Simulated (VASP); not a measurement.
# H on W(110): binding against coverage, part 7 of 10

Aim: adsorption energy and work function of H on W(110) from low coverage to a full layer.

VASP 6.6.1, plane waves and PAW; the level of theory is named at each step.

So far. Step 14 (The vacuum level with the adsorbate, coverage 2/4 …): The vacuum level lies 4.62 eV above the Fermi level at the upper face; the two faces differ by 0.35 eV, the step that the slab's dipole of -0.055 e·Å makes.

## Step 15: Relaxing the adsorbate, coverage 3/4, k-mesh 5×5×1

Level of this step: PBE; plane waves and PAW (W, H) (VASP).

System of this step: H3W16 (W(110)). The cell holds 19 atoms: 16 W and 3 H. Its edges and angles: a = 6.344 Å, b = 5.494 Å, c = 21.729 Å, α = 90.0°, β = 90.0°, γ = 54.7°. It derives from W. 3 H over hollow sites of a 2 x 2 cell of W(110). Vacuum lies along c.

Input file INCAR:

```
SYSTEM = H3W16
PREC = Normal
ENCUT = 320
EDIFF = 1E-05
NELM = 120
ISMEAR = 1
SIGMA = 0.15
LREAL = Auto
ALGO = Fast
GGA = PE
NBANDS = 68
LASPH = .TRUE.
LORBIT = 11
LWAVE = .FALSE.
LCHARG = .FALSE.
KPAR = 2
NCORE = 4
IBRION = 2
NSW = 45
ISIF = 2
EDIFFG = -0.03
POTIM = 0.4
MAXMIX = 40
IDIPOL = 3
LDIPOL = .TRUE.
DIPOL = 0.5 0.5 0.529
```

Input file POSCAR:

```
H3W16
1.0
    6.3441232764      0.0000000000      0.0000000000
    3.1720616382      4.4859725894      0.0000000000
    0.0000000000      0.0000000000     21.7289588841
W H
16 3
Selective dynamics
Direct
    0.7500000000      0.5000000000      0.3451615000  F F F
    0.2500000000      0.5000000000      0.3451615000  F F F
    0.7500000000      0.0000000000      0.3451615000  F F F
    0.2500000000      0.0000000000      0.3451615000  F F F
    0.0000000000      0.0000000000      0.4483871700  F F F
    0.5000000000      0.0000000000      0.4483871700  F F F
    0.0000000000      0.5000000000      0.4483871700  F F F
    0.5000000000      0.5000000000      0.4483871700  F F F
    0.7500000000      0.5000000000      0.5519757600  T T T
    0.2500000000      0.5000000000      0.5519757600  T T T
    0.7500000000      0.0000000000      0.5519757600  T T T
    0.2500000000      0.0000000000      0.5519757600  T T T
    0.0000000000      0.0000000000      0.6509258000  T T T
    0.5000000000      0.0000000000      0.6509258000  T T T
    0.0000000000      0.5000000000      0.6509258000  T T T
    0.5000000000      0.5000000000      0.6509258000  T T T
    0.1875000000      0.1250000000      0.6877430300  T T T
    0.6875000000      0.1250000000      0.6877430300  T T T
    0.1875000000      0.6250000000      0.6877430300  T T T
```

Input file KPOINTS:

```
Automatic mesh
0
Gamma
5 5 1
0 0 0
```

Potentials, in the order of the species: W and H (PBE family, release 64).

The run is started by

```
> mpirun -np 8 vasp_std
```

Log:

```text
[banner, memory and clock lines left out]
running    8 mpi-ranks, on    1 nodes
[...]
LDA part: xc-table for (Slater+PW92), standard interpolation
 POSCAR, INCAR and KPOINTS ok, starting setup
[...]
entering main loop
       N       E                     dE             d eps       ncg     rms          rms(c)
DAV:   1     0.365681277558E+03    0.36568E+03   -0.29240E+04  1224   0.799E+02
DAV:   2    -0.167827038894E+03   -0.53351E+03   -0.50562E+03  1728   0.218E+02
DAV:   3    -0.217551092824E+03   -0.49724E+02   -0.47707E+02  1472   0.653E+01
DAV:   4    -0.221138127791E+03   -0.35870E+01   -0.35190E+01  2040   0.148E+01
[...]
RMM:  26    -0.208151798591E+03   -0.42325E-04   -0.41236E-06   688   0.419E-03    0.398E-03
RMM:  27    -0.208151811018E+03   -0.12427E-04   -0.15863E-06   551   0.326E-03    0.228E-03
RMM:  28    -0.208151816420E+03   -0.54015E-05   -0.81892E-07   510   0.286E-03
   1 F= -.20815182E+03 E0= -.20814902E+03  d E =-.208152E+03
[... from here on, the cycles between the ionic steps are left out ...]
   2 F= -.20841469E+03 E0= -.20841286E+03  d E =-.262871E+00
   3 F= -.20851941E+03 E0= -.20851718E+03  d E =-.367598E+00
   4 F= -.20863421E+03 E0= -.20863279E+03  d E =-.114796E+00
   5 F= -.20868574E+03 E0= -.20868514E+03  d E =-.166323E+00
   6 F= -.20874673E+03 E0= -.20874722E+03  d E =-.609966E-01
   7 F= -.20876019E+03 E0= -.20876156E+03  d E =-.744566E-01
   8 F= -.20879772E+03 E0= -.20879873E+03  d E =-.375297E-01
   9 F= -.20880456E+03 E0= -.20880537E+03  d E =-.443694E-01
  10 F= -.20882448E+03 E0= -.20882644E+03  d E =-.199118E-01
  11 F= -.20882457E+03 E0= -.20882661E+03  d E =-.200031E-01
  12 F= -.20882717E+03 E0= -.20882922E+03  d E =-.260046E-02
  13 F= -.20882724E+03 E0= -.20882929E+03  d E =-.267504E-02
  14 F= -.20882810E+03 E0= -.20882997E+03  d E =-.858266E-03
  15 F= -.20882811E+03 E0= -.20883000E+03  d E =-.868930E-03
  16 F= -.20882811E+03 E0= -.20882999E+03  d E =-.870295E-03
  17 F= -.20882837E+03 E0= -.20883020E+03  d E =-.254340E-03
 trial-energy change:   -0.000254  1 .order   -0.000255   -0.000503   -0.000008
 step:   2.0814(harm=  2.0814)  dis= 0.00308  next Energy=  -208.828367 (dE=-0.255E-03)
 reached required accuracy - stopping structural energy minimisation
```

The job ended after 96 s (8 MPI ranks of Intel Xeon 6975P-C (Granite Rapids), shared host; peak memory 1.5 GiB; 13 min of CPU time).

OUTCAR, selected parts (step 15):

```text
  Total      -24.6870748    -12.5461308     -7.4678889      0.0000000      0.2040008      0.0000000
  in kB      -63.9606795    -32.5052302    -19.3482318      0.0000000      0.5285370      0.0000000
  external PRESSURE =     -38.6047139 kB  Pullay stress =       0.0000000 kB

 POSITION                                       TOTAL-FORCE (eV/Angst)
 -----------------------------------------------------------------------------------
      6.34412      2.24299      7.50000         0.000000      0.000358      0.681594
      3.17206      2.24299      7.50000         0.000000     -0.030862      0.648482
      4.75809      0.00000      7.50000         0.021464      0.033205      0.660637
      1.58603      0.00000      7.50000        -0.021464      0.033205      0.660637
      0.00000      0.00000      9.74299         0.000000     -0.007269     -0.728256
      3.17206      0.00000      9.74299         0.000000     -0.009849     -0.615513
      1.58603      2.24299      9.74299        -0.010039     -0.044459     -0.658294
      4.75809      2.24299      9.74299         0.010039     -0.044459     -0.658294
      6.34412      2.22091     11.99796        -0.000000     -0.000566      0.002682
      3.17206      2.24264     11.99867         0.000000      0.006921      0.024511
      7.93030      4.46924     11.99813        -0.000140      0.010176     -0.004404
      4.75795      4.46924     11.99813         0.000140      0.010176     -0.004404
      3.17206      4.43573     14.23676         0.000000      0.022778      0.000261
      6.34412      4.40422     14.17439         0.000000     -0.009422      0.005872
[...]
-----------------------------------------------------------------------------------
    total drift:                                0.000017     -0.011716     -0.003234

  FREE ENERGIE OF THE ION-ELECTRON SYSTEM (eV)
  ---------------------------------------------------
  free  energy   TOTEN  =      -208.8283661233 eV

  energy  without entropy=     -208.8338676849  energy(sigma->0) =     -208.83019998

[... 2 parts as in an earlier step ...]

[... 2 further parts left out ...]
[key lines of the parts left out:]
E-fermi :   0.5848
```

The steps of the relaxation:

| step | energy less that of the first step (eV) | largest force (eV/Å) |
| --- | --- | --- |
| 1 | 0.0000 | 1.2448 |
| 2 | -0.2629 | 0.9750 |
| 3 | -0.3676 | 0.8153 |
| 4 | -0.4824 | 0.4546 |
| 5 | -0.5339 | 0.7694 |
| 6 | -0.5949 | 0.3699 |
| 7 | -0.6084 | 0.4176 |
| 8 | -0.6459 | 0.2732 |
| 9 | -0.6527 | 0.3422 |
| 10 | -0.6727 | 0.1266 |
| 11 | -0.6728 | 0.1452 |
| 12 | -0.6754 | 0.0673 |
| 13 | -0.6754 | 0.0766 |
| 14 | -0.6763 | 0.0432 |
| 15 | -0.6763 | 0.0402 |
| 16 | -0.6763 | 0.0403 |
| 17 | -0.6765 | 0.0255 |

The atoms that moved most (Å):

| atom | dx | dy | dz | length |
| --- | --- | --- | --- | --- |
| H17 | -0.037 | 0.095 | 0.363 | 0.377 |
| H18 | 0.037 | 0.095 | 0.363 | 0.377 |
| H19 | 0.000 | 0.062 | 0.361 | 0.367 |
| W13 | 0.000 | -0.050 | 0.093 | 0.106 |
| W14 | 0.000 | -0.082 | 0.030 | 0.087 |
| W15 | -0.014 | -0.034 | 0.042 | 0.056 |
| W16 | 0.014 | -0.034 | 0.042 | 0.056 |
| W9 | 0.000 | -0.022 | 0.004 | 0.022 |

Final coordinates:

```xyz
19
Lattice="6.3441 0.0000 0.0000 3.1721 4.4860 0.0000 0.0000 0.0000 21.7290" Properties=species:S:1:pos:R:3
W     6.3441    2.2430    7.5000
W     3.1721    2.2430    7.5000
W     4.7581    0.0000    7.5000
W     1.5860    0.0000    7.5000
W     0.0000    0.0000    9.7430
W     3.1721    0.0000    9.7430
W     1.5860    2.2430    9.7430
W     4.7581    2.2430    9.7430
W     6.3441    2.2209   11.9980
W     3.1721    2.2426   11.9987
W     4.7582   -0.0167   11.9981
W     1.5859   -0.0167   11.9981
W     0.0000   -0.0502   14.2368
W     3.1721   -0.0818   14.1744
W     1.5716    2.2085   14.1860
W     4.7725    2.2085   14.1860
H     1.5490    0.6559   15.3067
H     4.7951    0.6559   15.3067
H     3.1721    2.8660   15.3053
```

The run ended after 17 ionic steps, 0.677 eV below its first step, once the forces on the free atoms met EDIFFG = -0.03.

## Step 16: The vacuum level with the adsorbate, coverage 3/4, k-mesh 5×5×1

Input file INCAR:

```
SYSTEM = H3W16
PREC = Normal
ENCUT = 320
EDIFF = 1E-06
NELM = 120
ISMEAR = 1
SIGMA = 0.15
LREAL = Auto
ALGO = Fast
GGA = PE
NBANDS = 68
LASPH = .TRUE.
LORBIT = 11
LWAVE = .FALSE.
LCHARG = .FALSE.
KPAR = 2
NCORE = 4
IDIPOL = 3
LDIPOL = .TRUE.
DIPOL = 0.5 0.5 0.532
LVHAR = .TRUE.
LVACPOTAV = .TRUE.
```

Input file POSCAR:

```
H3W16
1.0
    6.3441232764      0.0000000000      0.0000000000
    3.1720616382      4.4859725894      0.0000000000
    0.0000000000      0.0000000000     21.7289588841
W H
16 3
Selective dynamics
Direct
    0.7500000000      0.5000000000      0.3451615000  F F F
    0.2500000000      0.5000000000      0.3451615000  F F F
    0.7500000000      0.0000000000      0.3451615000  F F F
    0.2500000000      0.0000000000      0.3451615000  F F F
    0.0000000000      0.0000000000      0.4483871700  F F F
    0.5000000000      0.0000000000      0.4483871700  F F F
    0.0000000000      0.5000000000      0.4483871700  F F F
    0.5000000000      0.5000000000      0.4483871700  F F F
    0.7524610842      0.4950778317      0.5521646809  T T T
    0.2500387190      0.4999225620      0.5521969822  T T T
    0.7518884322      0.9962694127      0.5521722340  T T T
    0.2518421552      0.9962694127      0.5521722340  T T T
    0.0056003041      0.9887993917      0.6551976433  T T T
    0.5091124740      0.9817750519      0.6523272339  T T T
    0.0015692205      0.4923185207      0.6528621657  T T T
    0.5061122589      0.4923185207      0.6528621657  T T T
    0.1710578848      0.1462191025      0.7044366033  T T T
    0.6827230127      0.1462191025      0.7044366033  T T T
    0.1805642551      0.6388714899      0.7043750289  T T T
```

KPOINTS is that of step 15.

The run is started by

```
> mpirun -np 8 vasp_std
```

Log:

```text
[... set-up lines as in an earlier step ...]
 entering main loop
       N       E                     dE             d eps       ncg     rms          rms(c)
DAV:   1     0.356883062523E+03    0.35688E+03   -0.29158E+04  1224   0.799E+02
DAV:   2    -0.167877933765E+03   -0.52476E+03   -0.49608E+03  1724   0.216E+02
DAV:   3    -0.217727198166E+03   -0.49849E+02   -0.47743E+02  1448   0.649E+01
DAV:   4    -0.221560806837E+03   -0.38336E+01   -0.37623E+01  2040   0.152E+01
[...]
RMM:  29    -0.208828372632E+03   -0.21822E-05   -0.43912E-07   804   0.142E-03    0.103E-03
RMM:  30    -0.208828373664E+03   -0.10317E-05   -0.22054E-07   639   0.112E-03    0.720E-04
RMM:  31    -0.208828374335E+03   -0.67105E-06   -0.14450E-07   539   0.954E-04
 [... a notice as in an earlier step ...]

   1 F= -.20882837E+03 E0= -.20883021E+03  d E =0.549823E-02
```

Elapsed: 21 s, on 8 MPI ranks; peak memory 1.4 GiB.

From OUTCAR (step 16):

```text
  Total      -24.6894934    -12.5459790     -7.4690643      0.0000000      0.2033256      0.0000000
  in kB      -63.9669455    -32.5048369    -19.3512772      0.0000000      0.5267877      0.0000000
  external PRESSURE =     -38.6076866 kB  Pullay stress =       0.0000000 kB

 POSITION                                       TOTAL-FORCE (eV/Angst)
 -----------------------------------------------------------------------------------
      6.34412      2.24299      7.50000         0.000000      0.000224      0.681322
      3.17206      2.24299      7.50000         0.000000     -0.030976      0.648202
      4.75809      0.00000      7.50000         0.021595      0.033115      0.660469
      1.58603      0.00000      7.50000        -0.021595      0.033115      0.660469
      0.00000      0.00000      9.74299         0.000000     -0.007773     -0.728630
      3.17206      0.00000      9.74299         0.000000     -0.010641     -0.615328
      1.58603      2.24299      9.74299        -0.010140     -0.044805     -0.658147
      4.75809      2.24299      9.74299         0.010140     -0.044805     -0.658147
      6.34412      2.22091     11.99796         0.000000      0.001534      0.002749
      3.17206      2.24264     11.99867         0.000000      0.008682      0.022147
      7.93030      4.46924     11.99813        -0.000916      0.009401     -0.003027
      4.75795      4.46924     11.99813         0.000916      0.009401     -0.003027
      3.17206      4.43573     14.23676         0.000000      0.021527      0.000688
      6.34412      4.40422     14.17439        -0.000000     -0.008783      0.004514
[...]
-----------------------------------------------------------------------------------
    total drift:                                0.000017     -0.009096     -0.001250

  FREE ENERGIE OF THE ION-ELECTRON SYSTEM (eV)
  ---------------------------------------------------
  free  energy   TOTEN  =      -208.8283743347 eV

  energy  without entropy=     -208.8338725643  energy(sigma->0) =     -208.83020708

[... 2 parts as in an earlier step ...]

[... 1 further part left out ...]
[key lines of the parts left out:]
E-fermi :   0.5871
```

At the end the adsorbate's closest contact with the slab is H-W at 1.90 Å, 1.57 Å to the side of the slab's atom, and its lowest atom lies 1.07 Å above the highest atom of the slab.

The vacuum level lies 4.57 eV above the Fermi level at the upper face; the two faces differ by 0.37 eV, the step that the slab's dipole of -0.058 e·Å makes.

VASP counts the dipole in electrons times Å, so a positive number points the physical dipole along −c.

The program found no field-free point at its default tolerance, but its printed level agrees with the flat part of the planar average.

## Step 17: Surface relaxation, cell 3 x 3, k-mesh 4×4×1

This step: PBE; plane waves and PAW (W) (VASP 6.6.1).

System of this step: W(110). The cell holds 27 atoms: 27 W. Its edges and angles: a = 9.516 Å, b = 8.241 Å, c = 19.486 Å, α = 90.0°, β = 90.0°, γ = 54.7°. It derives from W. 3 layers of bcc W, cut at this functional's lattice. Vacuum lies along c.

Input file INCAR:

```
SYSTEM = W
PREC = Normal
ENCUT = 320
EDIFF = 1E-05
NELM = 120
ISMEAR = 1
SIGMA = 0.15
LREAL = Auto
ALGO = Fast
GGA = PE
NBANDS = 104
LASPH = .TRUE.
LORBIT = 11
LWAVE = .FALSE.
LCHARG = .FALSE.
KPAR = 4
NCORE = 2
IBRION = 2
NSW = 30
ISIF = 2
EDIFFG = -0.03
POTIM = 0.4
MAXMIX = 40
IDIPOL = 3
LDIPOL = .TRUE.
DIPOL = 0.5 0.5 0.5
```

Input file POSCAR:

```
W
1.0
    9.5161849146      0.0000000000      0.0000000000
    4.7580924573      6.7289588841      0.0000000000
    0.0000000000      0.0000000000     19.4859725894
W
27
Selective dynamics
Direct
    0.0000000000      0.0000000000      0.3848922600  F F F
    0.3333333300      0.0000000000      0.3848922600  F F F
    0.6666666700      0.0000000000      0.3848922600  F F F
    0.0000000000      0.3333333300      0.3848922600  F F F
    0.3333333300      0.3333333300      0.3848922600  F F F
    0.6666666700      0.3333333300      0.3848922600  F F F
    0.0000000000      0.6666666700      0.3848922600  F F F
    0.3333333300      0.6666666700      0.3848922600  F F F
    0.6666666700      0.6666666700      0.3848922600  F F F
    0.8333333300      0.3333333300      0.5000000000  T T T
    0.1666666700      0.3333333300      0.5000000000  T T T
    0.5000000000      0.3333333300      0.5000000000  T T T
    0.8333333300      0.6666666700      0.5000000000  T T T
    0.1666666700      0.6666666700      0.5000000000  T T T
    0.5000000000      0.6666666700      0.5000000000  T T T
    0.8333333300      0.0000000000      0.5000000000  T T T
    0.1666666700      0.0000000000      0.5000000000  T T T
    0.5000000000      0.0000000000      0.5000000000  T T T
    0.0000000000      0.0000000000      0.6151077400  T T T
    0.3333333300      0.0000000000      0.6151077400  T T T
    0.6666666700      0.0000000000      0.6151077400  T T T
    0.0000000000      0.3333333300      0.6151077400  T T T
    0.3333333300      0.3333333300      0.6151077400  T T T
    0.6666666700      0.3333333300      0.6151077400  T T T
    0.0000000000      0.6666666700      0.6151077400  T T T
    0.3333333300      0.6666666700      0.6151077400  T T T
    0.6666666700      0.6666666700      0.6151077400  T T T
```

Input file KPOINTS:

```
Automatic mesh
0
Gamma
4 4 1
0 0 0
```

PAW data sets: W (PBE family, release 64).

The run is started by

```
> mpirun -np 8 vasp_std
```

Log:

```text
[banner, memory and clock lines left out]
running    8 mpi-ranks, on    1 nodes
[...]
LDA part: xc-table for (Slater+PW92), standard interpolation
 POSCAR, INCAR and KPOINTS ok, starting setup
[...]
entering main loop
       N       E                     dE             d eps       ncg     rms          rms(c)
DAV:   1     0.661309275550E+03    0.66131E+03   -0.45505E+04  1456   0.836E+02
DAV:   2    -0.227331670657E+03   -0.88864E+03   -0.84231E+03  2056   0.210E+02
DAV:   3    -0.335363281183E+03   -0.10803E+03   -0.10338E+03  1728   0.738E+01
DAV:   4    -0.345098208098E+03   -0.97349E+01   -0.95213E+01  2504   0.184E+01
[...]
RMM:  23    -0.324114935166E+03   -0.87071E-04   -0.63257E-06   827   0.477E-03    0.271E-03
RMM:  24    -0.324114957870E+03   -0.22704E-04   -0.35792E-06   749   0.395E-03    0.159E-03
RMM:  25    -0.324114963217E+03   -0.53467E-05   -0.18452E-06   613   0.314E-03
   1 F= -.32411496E+03 E0= -.32410219E+03  d E =-.324115E+03
[... from here on, the cycles between the ionic steps are left out ...]
   2 F= -.32425276E+03 E0= -.32424089E+03  d E =-.137798E+00
   3 F= -.32437983E+03 E0= -.32436962E+03  d E =-.264871E+00
   4 F= -.32448908E+03 E0= -.32447864E+03  d E =-.109241E+00
   5 F= -.32457744E+03 E0= -.32456693E+03  d E =-.197609E+00
   6 F= -.32458473E+03 E0= -.32457434E+03  d E =-.204898E+00
[...]
reached required accuracy - stopping structural energy minimisation
```

The job ended after 2.2 min (8 MPI ranks; peak memory 3.2 GiB).

Parts of OUTCAR (step 17):

```text
  Total      -41.4660047    -29.4575135     -1.1175920      0.0000000      0.0000000      0.0000000
  in kB      -53.2439099    -37.8245556     -1.4350302      0.0000000      0.0000000      0.0000000
  external PRESSURE =     -30.8344986 kB  Pullay stress =       0.0000000 kB

 POSITION                                       TOTAL-FORCE (eV/Angst)
 -----------------------------------------------------------------------------------
      0.00000      0.00000      7.50000        -0.000000      0.000000     -0.011148
      3.17206      0.00000      7.50000         0.000000     -0.000000     -0.011148
      6.34412      0.00000      7.50000         0.000000     -0.000000     -0.011148
      1.58603      2.24299      7.50000         0.000000      0.000000     -0.011148
      4.75809      2.24299      7.50000        -0.000000      0.000000     -0.011148
      7.93015      2.24299      7.50000         0.000000     -0.000000     -0.011148
      3.17206      4.48597      7.50000        -0.000000      0.000000     -0.011148
      6.34412      4.48597      7.50000        -0.000000     -0.000000     -0.011148
      9.51618      4.48597      7.50000         0.000000     -0.000000     -0.011148
      9.51618      2.24299      9.66891        -0.000000      0.000000     -0.016043
      3.17206      2.24299      9.66891        -0.000000      0.000000     -0.016043
      6.34412      2.24299      9.66891        -0.000000     -0.000000     -0.016043
     11.10222      4.48597      9.66891        -0.000000     -0.000000     -0.016043
      4.75809      4.48597      9.66891         0.000000     -0.000000     -0.016043
[...]
-----------------------------------------------------------------------------------
    total drift:                                0.000000     -0.000000     -0.053096

  FREE ENERGIE OF THE ION-ELECTRON SYSTEM (eV)
  ---------------------------------------------------
  free  energy   TOTEN  =      -324.5847329741 eV

  energy  without entropy=     -324.5535645393  energy(sigma->0) =     -324.57434350

[... 1 part as in an earlier step ...]

[... 3 further parts left out ...]
[key lines of the parts left out:]
E-fermi :  -0.4718
```

The steps of the relaxation:

| step | energy less that of the first step (eV) | largest force (eV/Å) |
| --- | --- | --- |
| 1 | 0.0000 | 0.6798 |
| 2 | -0.1378 | 0.4850 |
| 3 | -0.2649 | 0.6031 |
| 4 | -0.3741 | 0.4237 |
| 5 | -0.4625 | 0.1340 |
| 6 | -0.4698 | 0.0272 |

The atoms that moved most (Å):

| atom | dx | dy | dz | length |
| --- | --- | --- | --- | --- |
| W25 | 0.000 | 0.000 | -0.150 | 0.150 |
| W26 | 0.000 | 0.000 | -0.150 | 0.150 |
| W24 | 0.000 | 0.000 | -0.150 | 0.150 |
| W23 | 0.000 | 0.000 | -0.150 | 0.150 |
| W21 | 0.000 | 0.000 | -0.150 | 0.150 |
| W22 | 0.000 | 0.000 | -0.150 | 0.150 |
| W19 | 0.000 | 0.000 | -0.150 | 0.150 |
| W27 | 0.000 | 0.000 | -0.150 | 0.150 |

The relaxed structure:

```
W
1.0
     9.51618    0.00000    0.00000
     4.75809    6.72896    0.00000
     0.00000    0.00000   19.48597
W
27
Direct
  0.00000 0.00000 0.38489
  0.33333 0.00000 0.38489
  0.66667 0.00000 0.38489
  0.00000 0.33333 0.38489
  0.33333 0.33333 0.38489
  0.66667 0.33333 0.38489
  0.00000 0.66667 0.38489
  0.33333 0.66667 0.38489
  0.66667 0.66667 0.38489
  0.83333 0.33333 0.49620
  0.16667 0.33333 0.49620
  0.50000 0.33333 0.49620
  0.83333 0.66667 0.49620
  0.16667 0.66667 0.49620
  0.50000 0.66667 0.49620
  0.83333 0.00000 0.49620
  0.16667 0.00000 0.49620
  0.50000 0.00000 0.49620
  0.00000 0.00000 0.60740
  0.33333 0.00000 0.60740
  0.66667 0.00000 0.60740
  0.00000 0.33333 0.60740
  0.33333 0.33333 0.60740
  0.66667 0.33333 0.60740
  0.00000 0.66667 0.60740
  0.33333 0.66667 0.60740
  0.66667 0.66667 0.60740
```

The run ended after 6 ionic steps, 0.470 eV below its first step, once the forces on the free atoms met EDIFFG = -0.03.

(Part 7 of 10 ends here.)

[Lines on the potential files, build, host, timing and source positions are cut from VASP's logs without a mark.]

[Logs are printed without paths, hosts, clocks, repeated set-up lines and the standing remarks that a program may print on its own settings, such as how far it seeks lower states.]

[Hosts, paths, dates, database ids (printed as entryN), source tags and the programs' standing remarks are cut or masked in the printed files.]

[Runs that stopped without an error message from VASP are left out.]

[In band tables of VASP the shares of atoms and orbitals are scaled to a sum of 1 inside the atoms' spheres.]
